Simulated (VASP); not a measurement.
Calculation: PBE GGA, VASP's PBE PAW potentials (set 64) (plane waves; VASP).

A VASP calculation is set up with these files.

File KPOINTS:
```
kpoints
0
Gamma
 7 7 2
0 0 0
```

### INCAR
```
SYSTEM = Ho
PREC = Accurate
ENCUT = 300
EDIFF = 1E-6
NELM = 100
ALGO = Normal
LREAL = .FALSE.
LASPH = .TRUE.
ISMEAR = 0
SIGMA = 0.272
GGA = PE
LMAXMIX = 6
LWAVE = .FALSE.
LCHARG = .FALSE.
ISIF = 2
ISPIN = 2
MAGMOM = 4.0 4.0 4.0 4.0
LORBIT = 11
```

### POSCAR
```
Ho
1
    3.5144440000     0.0000000000     0.0000000000
   -1.7572220000     3.0435980000     0.0000000000
    0.0000000000     0.0000000000    11.3077480000
Ho
4
Direct
 -0.0148380000  -0.0093730000  -0.0060560000
  0.0219050000   0.0071220000   0.5027070000
  0.3306450000   0.6679460000   0.2545110000
  0.6622880000   0.3343060000   0.7488390000
```

POTCAR, in this order: Ho (PBE.64 set). Program: vasp_std.

Output of the run:

File OUTCAR:
```
 ion  position               nearest neighbor table
   1  0.985  0.991  0.994-   4 3.42   4 3.43   4 3.45   3 3.56   3 3.58   3 3.60
   2  0.022  0.007  0.503-   4 3.40   3 3.43   3 3.45   4 3.46   4 3.48   3 3.51
   3  0.331  0.668  0.255-   2 3.43   2 3.45   2 3.51   1 3.56   1 3.58   1 3.60
   4  0.662  0.334  0.749-   2 3.40   1 3.42   1 3.43   1 3.45   2 3.46   2 3.48
  LATTYP: Found a hexagonal cell.
 ALAT       =     3.5144440000
 C/A-ratio  =     3.2175069513
 Subroutine PRICEL returns:
 Original cell was already a primitive cell.
 Subroutine GETGRP returns: Found  1 space group operations
The static configuration has the point symmetry C_1 .
The dynamic configuration has the point symmetry C_1 .
The overall configuration has the point symmetry C_1 .
 Subroutine INISYM returns: Found  1 space group operations
 Subroutine IBZKPT returns following result:
 Found     50 irreducible k-points:

 Following reciprocal coordinates:
            Coordinates               Weight
  0.000000  0.000000  0.000000      1.000000
  0.142857  0.000000  0.000000      2.000000
  0.000000  0.142857  0.000000      2.000000
 -0.142857  0.142857  0.000000      2.000000
  0.285714  0.000000  0.000000      2.000000
...
```

File OSZICAR:
```
...
DAV:  12    -0.573971855997E+02   -0.13576E+01   -0.75244E+00 20422   0.125E+01    0.118E+02
DAV:  13    -0.414409197878E+02    0.15956E+02   -0.23563E+01 14834   0.503E+01    0.984E+01
DAV:  14    -0.336098499145E+02    0.78311E+01   -0.18203E+01 14262   0.629E+01    0.986E+01
DAV:  15    -0.386779857138E+02   -0.50681E+01   -0.36216E+01 14858   0.503E+01    0.101E+02
DAV:  16    -0.282381305712E+02    0.10440E+02   -0.19824E+01 14312   0.629E+01    0.105E+02
DAV:  17    -0.262719003086E+02    0.19662E+01   -0.24110E+01 18316   0.343E+01    0.726E+01
DAV:  18    -0.266098544196E+02   -0.33795E+00   -0.21884E+01 16282   0.278E+01    0.764E+01
DAV:  19    -0.321224153956E+02   -0.55126E+01   -0.59449E+00 17944   0.257E+01    0.865E+01
DAV:  20    -0.298392754398E+02    0.22831E+01   -0.12207E+00 17856   0.937E+00    0.884E+01
DAV:  21    -0.326248138718E+02   -0.27855E+01   -0.12314E+00 16542   0.112E+01    0.864E+01
DAV:  22    -0.325465154154E+02    0.78298E-01   -0.25181E-01 19480   0.176E+00    0.867E+01
DAV:  23    -0.321154830921E+02    0.43103E+00   -0.38634E-02 18004   0.205E+00    0.864E+01
DAV:  24    -0.331875049077E+02   -0.10720E+01   -0.15501E-01 15828   0.493E+00    0.843E+01
DAV:  25    -0.352917504946E+02   -0.21042E+01   -0.17243E+00 15942   0.148E+01    0.784E+01
DAV:  26    -0.383972296514E+02   -0.31055E+01   -0.23627E+00 14854   0.163E+01    0.755E+01
DAV:  27    -0.367312404393E+02    0.16660E+01   -0.94943E-01 18536   0.804E+00    0.734E+01
DAV:  28    -0.371473853372E+02   -0.41614E+00   -0.23181E-01 19912   0.257E+00    0.734E+01
DAV:  29    -0.374866055364E+02   -0.33922E+00   -0.57690E-02 19328   0.160E+00    0.731E+01
DAV:  30    -0.376788705040E+02   -0.19226E+00   -0.13365E-01 16726   0.284E+00    0.744E+01
DAV:  31    -0.377014821737E+02   -0.22612E-01   -0.24621E-02 19468   0.748E-01    0.748E+01
DAV:  32    -0.375380072974E+02    0.16347E+00   -0.49675E-02 15222   0.131E+00    0.746E+01
DAV:  33    -0.374282078781E+02    0.10980E+00   -0.26641E-01 14996   0.231E+00    0.747E+01
DAV:  34    -0.377494260449E+02   -0.32122E+00   -0.34917E-01 15216   0.347E+00    0.762E+01
DAV:  35    -0.385150977153E+02   -0.76567E+00   -0.18684E-01 17436   0.293E+00    0.789E+01
DAV:  36    -0.377785752910E+02    0.73652E+00   -0.14569E-01 14492   0.222E+00    0.770E+01
DAV:  37    -0.360184735056E+02    0.17601E+01   -0.41989E-01 15058   0.483E+00    0.712E+01
DAV:  38    -0.337267170948E+02    0.22918E+01   -0.85544E-01 16334   0.783E+00    0.648E+01
DAV:  39    -0.299539729874E+02    0.37727E+01   -0.34647E+00 16634   0.173E+01    0.571E+01
DAV:  40    -0.261810492560E+02    0.37729E+01   -0.32459E+00 18216   0.318E+01    0.456E+01
DAV:  41    -0.266867849909E+02   -0.50574E+00   -0.15540E+00 18808   0.721E+00    0.520E+01
DAV:  42    -0.267800909094E+02   -0.93306E-01   -0.28149E-01 20702   0.248E+00    0.533E+01
DAV:  43    -0.265870288591E+02    0.19306E+00   -0.12587E-01 18146   0.239E+00    0.493E+01
DAV:  44    -0.265048088381E+02    0.82220E-01   -0.28502E-01 16066   0.410E+00    0.448E+01
DAV:  45    -0.269853973287E+02   -0.48059E+00   -0.19315E+00 17034   0.126E+01    0.417E+01
DAV:  46    -0.273492008697E+02   -0.36380E+00   -0.50420E-01 17600   0.779E+00    0.444E+01
DAV:  47    -0.275847079785E+02   -0.23551E+00   -0.15243E-01 19406   0.391E+00    0.473E+01
DAV:  48    -0.275817673443E+02    0.29406E-02   -0.52362E-02 18608   0.125E+00    0.475E+01
DAV:  49    -0.275549758232E+02    0.26792E-01   -0.10888E-02 21210   0.780E-01    0.468E+01
DAV:  50    -0.275694274811E+02   -0.14452E-01   -0.17634E-03 21432   0.277E-01    0.467E+01
DAV:  51    -0.352229243699E+02   -0.76535E+01   -0.30314E+01 15858   0.518E+01    0.872E+01
DAV:  52    -0.341209830192E+02    0.11019E+01   -0.24853E+00 18832   0.130E+01    0.907E+01
DAV:  53    -0.329869083002E+02    0.11341E+01   -0.59211E-01 21316   0.418E+00    0.902E+01
DAV:  54    -0.328499873182E+02    0.13692E+00   -0.96102E-02 21336   0.153E+00    0.899E+01
DAV:  55    -0.328396241274E+02    0.10363E-01   -0.11588E-02 20744   0.427E-01    0.900E+01
DAV:  56    -0.256980925054E+02    0.71415E+01   -0.54705E+00 14796   0.219E+01    0.728E+01
DAV:  57    -0.237978662625E+02    0.19002E+01   -0.13956E+00 17722   0.207E+01    0.763E+01
DAV:  58    -0.183193908283E+02    0.54785E+01   -0.90234E-01 18524   0.170E+01    0.789E+01
DAV:  59    -0.119336760710E+02    0.63857E+01   -0.12499E+00 20452   0.976E+00    0.813E+01
DAV:  60    -0.888989365229E+01    0.30438E+01   -0.46911E-01 21188   0.442E+00    0.821E+01
DAV:  61     0.172919229335E+03    0.18181E+03   -0.16838E+02 16398   0.135E+02    0.186E+02
DAV:  62     0.137294430578E+03   -0.35625E+02   -0.13874E+01 19686   0.244E+01    0.352E+02
DAV:  63     0.141209779305E+03    0.39153E+01   -0.57220E+00 22348   0.970E+00    0.697E+02
DAV:  64     0.946006796411E+02   -0.46609E+02   -0.14395E+00 18600   0.192E+01    0.632E+02
DAV:  65     0.937727350346E+02   -0.82794E+00   -0.73261E-01 20460   0.432E+00    0.658E+02
DAV:  66     0.121278409124E+03    0.27506E+02   -0.69095E+00 17434   0.546E+01    0.709E+02
DAV:  67     0.119152812769E+03   -0.21256E+01   -0.20270E+00 18938   0.972E+00    0.708E+02
DAV:  68     0.116666023445E+03   -0.24868E+01   -0.39091E-01 22694   0.430E+00    0.698E+02
DAV:  69     0.113366103964E+03   -0.32999E+01   -0.13844E-01 20808   0.491E+00    0.669E+02
DAV:  70     0.105904693175E+03   -0.74614E+01   -0.15896E-01 20784   0.536E+00    0.623E+02
DAV:  71     0.277004830138E+02   -0.78204E+02   -0.34987E+01 16844   0.596E+01    0.281E+02
DAV:  72    -0.477440320852E+01   -0.32475E+02   -0.13325E+01 20774   0.262E+01    0.155E+02
DAV:  73    -0.276226032077E+02   -0.22848E+02   -0.59624E+00 20394   0.215E+01    0.101E+02
DAV:  74    -0.323313285848E+02   -0.47087E+01   -0.46400E+00 20378   0.271E+01    0.864E+01
DAV:  75    -0.308727592139E+02    0.14586E+01   -0.33501E+00 20208   0.279E+01    0.794E+01
DAV:  76    -0.316398514611E+02   -0.76709E+00   -0.22477E+00 18838   0.275E+01    0.820E+01
DAV:  77    -0.316832889568E+02   -0.43437E-01   -0.16203E+00 22094   0.848E+00    0.837E+01
DAV:  78    -0.313490940525E+02    0.33419E+00   -0.43776E-01 19698   0.553E+00    0.827E+01
DAV:  79    -0.309369382559E+02    0.41216E+00   -0.25874E-01 18992   0.585E+00    0.806E+01
DAV:  80    -0.304805301161E+02    0.45641E+00   -0.12591E+00 17350   0.137E+01    0.760E+01
DAV:  81    -0.238004474341E+02    0.66801E+01   -0.10912E+01 14648   0.381E+01    0.373E+01
DAV:  82    -0.245206485625E+02   -0.72020E+00   -0.49783E+00 18172   0.246E+01    0.405E+01
DAV:  83    -0.267819711663E+02   -0.22613E+01   -0.30587E+00 18136   0.197E+01    0.489E+01
DAV:  84    -0.275012410992E+02   -0.71927E+00   -0.99469E-01 20154   0.963E+00    0.489E+01
DAV:  85    -0.271635500483E+02    0.33769E+00   -0.87969E-01 18238   0.111E+01    0.460E+01
DAV:  86    -0.269480998602E+02    0.21545E+00   -0.18444E+00 16996   0.183E+01    0.387E+01
DAV:  87    -0.267439076717E+02    0.20419E+00   -0.68625E-01 18896   0.127E+01    0.361E+01
DAV:  88    -0.263098152700E+02    0.43409E+00   -0.23259E-01 19470   0.825E+00    0.335E+01
DAV:  89    -0.257246199786E+02    0.58520E+00   -0.10204E+00 16794   0.109E+01    0.233E+01
DAV:  90    -0.257050314100E+02    0.19589E-01   -0.63933E-01 19324   0.905E+00    0.161E+01
DAV:  91    -0.260142234528E+02   -0.30919E+00   -0.22645E+00 17930   0.188E+01    0.210E+01
DAV:  92    -0.260026068532E+02    0.11617E-01   -0.12690E+00 17480   0.138E+01    0.176E+01
DAV:  93    -0.258771005272E+02    0.12551E+00   -0.21953E-01 18928   0.843E+00    0.144E+01
DAV:  94    -0.259045890481E+02   -0.27489E-01   -0.17611E-01 19714   0.627E+00    0.129E+01
DAV:  95    -0.259568483755E+02   -0.52259E-01   -0.90914E-02 20600   0.417E+00    0.133E+01
DAV:  96    -0.260071179631E+02   -0.50270E-01   -0.15666E+00 17240   0.153E+01    0.149E+01
DAV:  97    -0.259184799204E+02    0.88638E-01   -0.48041E-01 16960   0.107E+01    0.133E+01
DAV:  98    -0.259316354181E+02   -0.13155E-01   -0.43376E-01 17876   0.104E+01    0.112E+01
DAV:  99    -0.259883590526E+02   -0.56724E-01   -0.35942E-01 17672   0.909E+00    0.967E+00
DAV: 100    -0.260291556454E+02   -0.40797E-01   -0.13786E-01 19854   0.535E+00
   1 F= -.26029156E+02 E0= -.25788762E+02  d E =-.480787E+00  mag=     7.7202
```

**OUTCAR**
```
------------------------ aborting loop EDIFF was not reached (unconverged)  ----------------------------
  FORCE on cell =-STRESS in cart. coord.  units (eV):
  Direction    XX          YY          ZZ          XY          YZ          ZX
  --------------------------------------------------------------------------------------
  Total        6.8730395      5.7930439     -1.8246956     -3.7581721     -0.8708126     -0.5041545
  in kB       91.0414961     76.7356826    -24.1702403    -49.7814110    -11.5349372     -6.6781195
  external PRESSURE =      47.8689795 kB  Pullay stress =       0.0000000 kB
  volume of cell :      120.95
      direct lattice vectors                 reciprocal lattice vectors
     3.514444000  0.000000000  0.000000000     0.284540030  0.164279251  0.000000000
    -1.757222000  3.043598000  0.000000000     0.000000000  0.328558502  0.000000000
     0.000000000  0.000000000 11.307748000     0.000000000  0.000000000  0.088434939
 POSITION                                       TOTAL-FORCE (eV/Angst)
 -----------------------------------------------------------------------------------
      1.72155      3.01507     11.23927         0.026311      0.020678     -0.009578
      0.06447      0.02168      5.68448        -0.053719     -0.023382      0.369435
     -0.01170      2.03296      2.87795        -0.002861      0.012695     -0.105347
      1.74012      1.01749      8.46768         0.030270     -0.009991     -0.254510
 -----------------------------------------------------------------------------------
    total drift:                                0.015100     -0.016639      0.057876
  FREE ENERGIE OF THE ION-ELECTRON SYSTEM (eV)
  ---------------------------------------------------
  free  energy   TOTEN  =       -26.0291556454 eV

  energy  without entropy=      -25.5483686934  energy(sigma->0) =      -25.78876217

 total charge

# of ion       s       p       d       f       tot
--------------------------------------------------
    1        2.123   5.689   0.436   9.958  18.206
    2        2.125   5.689   0.449  10.336  18.599
    3        2.126   5.692   0.435  10.197  18.450
    4        2.129   5.690   0.464  10.753  19.036
--------------------------------------------------
tot          8.503  22.760   1.785  41.243  74.291

 magnetization (x)

# of ion       s       p       d       f       tot
--------------------------------------------------
    1        0.006  -0.018   0.064   3.832   3.886
    2        0.006  -0.018   0.059   3.450   3.496
    3        0.004  -0.023   0.039   3.604   3.623
    4       -0.007   0.026  -0.036  -3.044  -3.061
--------------------------------------------------
tot          0.009  -0.033   0.126   7.842   7.944
```
(Selected blocks of OUTCAR.)

### stdout
```
...
DAV:  81    -0.238004474341E+02    0.66801E+01   -0.10912E+01 14648   0.381E+01    0.373E+01
DAV:  82    -0.245206485625E+02   -0.72020E+00   -0.49783E+00 18172   0.246E+01    0.405E+01
DAV:  83    -0.267819711663E+02   -0.22613E+01   -0.30587E+00 18136   0.197E+01    0.489E+01
DAV:  84    -0.275012410992E+02   -0.71927E+00   -0.99469E-01 20154   0.963E+00    0.489E+01
DAV:  85    -0.271635500483E+02    0.33769E+00   -0.87969E-01 18238   0.111E+01    0.460E+01
DAV:  86    -0.269480998602E+02    0.21545E+00   -0.18444E+00 16996   0.183E+01    0.387E+01
DAV:  87    -0.267439076717E+02    0.20419E+00   -0.68625E-01 18896   0.127E+01    0.361E+01
DAV:  88    -0.263098152700E+02    0.43409E+00   -0.23259E-01 19470   0.825E+00    0.335E+01
DAV:  89    -0.257246199786E+02    0.58520E+00   -0.10204E+00 16794   0.109E+01    0.233E+01
DAV:  90    -0.257050314100E+02    0.19589E-01   -0.63933E-01 19324   0.905E+00    0.161E+01
DAV:  91    -0.260142234528E+02   -0.30919E+00   -0.22645E+00 17930   0.188E+01    0.210E+01
DAV:  92    -0.260026068532E+02    0.11617E-01   -0.12690E+00 17480   0.138E+01    0.176E+01
DAV:  93    -0.258771005272E+02    0.12551E+00   -0.21953E-01 18928   0.843E+00    0.144E+01
DAV:  94    -0.259045890481E+02   -0.27489E-01   -0.17611E-01 19714   0.627E+00    0.129E+01
DAV:  95    -0.259568483755E+02   -0.52259E-01   -0.90914E-02 20600   0.417E+00    0.133E+01
DAV:  96    -0.260071179631E+02   -0.50270E-01   -0.15666E+00 17240   0.153E+01    0.149E+01
DAV:  97    -0.259184799204E+02    0.88638E-01   -0.48041E-01 16960   0.107E+01    0.133E+01
DAV:  98    -0.259316354181E+02   -0.13155E-01   -0.43376E-01 17876   0.104E+01    0.112E+01
DAV:  99    -0.259883590526E+02   -0.56724E-01   -0.35942E-01 17672   0.909E+00    0.967E+00
DAV: 100    -0.260291556454E+02   -0.40797E-01   -0.13786E-01 19854   0.535E+00

 -----------------------------------------------------------------------------
|                                                                             |
|           W    W    AA    RRRRR   N    N  II  N    N   GGGG   !!!           |
|           W    W   A  A   R    R  NN   N  II  NN   N  G    G  !!!           |
|           W    W  A    A  R    R  N N  N  II  N N  N  G       !!!           |
|           W WW W  AAAAAA  RRRRR   N  N N  II  N  N N  G  GGG   !            |
|           WW  WW  A    A  R   R   N   NN  II  N   NN  G    G                |
|           W    W  A    A  R    R  N    N  II  N    N   GGGG   !!!           |
|                                                                             |
|     The electronic self-consistency was not achieved in the given           |
|     number of steps (NELM). The forces and other quantities evaluated       |
|     might not be reliable so examine the results carefully. If you find     |
|     spurious results, we suggest increasing NELM, if you were close to      |
|     convergence or switching to a different ALGO or adjusting the           |
|     density mixing parameters otherwise.                                    |
|                                                                             |
 -----------------------------------------------------------------------------

   1 F= -.26029156E+02 E0= -.25788762E+02  d E =-.480787E+00  mag=     7.7202
```

The run did not converge; its last values are not results.

At this cut-off the stress carries a Pulay error, which pulls relaxed volumes low.

The structure was generated: Ho was put into an ordered model structure, which need not be its known phase. The cell was not relaxed at this level, atoms are displaced from their ideal sites.
